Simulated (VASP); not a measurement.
Here is the system:

```
AlTi
1.0
    2.88660     0.00000     0.00000
    0.00000     2.88660     0.00000
    0.00000     0.00000     4.15140
Ti Al
1 1
Direct
  0.04157   0.01732   0.00000
  0.50000   0.50000   0.50000
```

The numbers are results of PBE GGA, VASP's PBE PAW potentials (set 64) (plane waves; VASP 6.6.1), not measurements. Settings: 400 eV cut-off, 10×10×7 Γ-centred mesh, first-order Methfessel-Paxton smearing of 0.10 eV, potentials Ti_sv Al.

Question: The ions are relaxed. What does this cell relax into?

Answer: 
```
AlTi
1.0
    2.88660     0.00000     0.00000
    0.00000     2.88660     0.00000
    0.00000     0.00000     4.15140
Ti Al
1 1
Direct
  0.02078   0.00846   0.00000
  0.52079   0.50886   0.50000
```
Space group P4/mmm (123), at a tolerance of 0.03 Å.

Question: How much energy does the relaxation gain?

Answer: The energy (σ→0) changes by -15.5 meV/atom, in 3 ionic steps.

The compound is TiAl in the L1_0 structure. In the starting cell atoms are displaced from their ideal sites. This run relaxes the ions in a fixed cell. Symmetry was kept, so distortions that lower it aren't found. The electron count is odd and the run is not spin-polarised, which forces a metal.
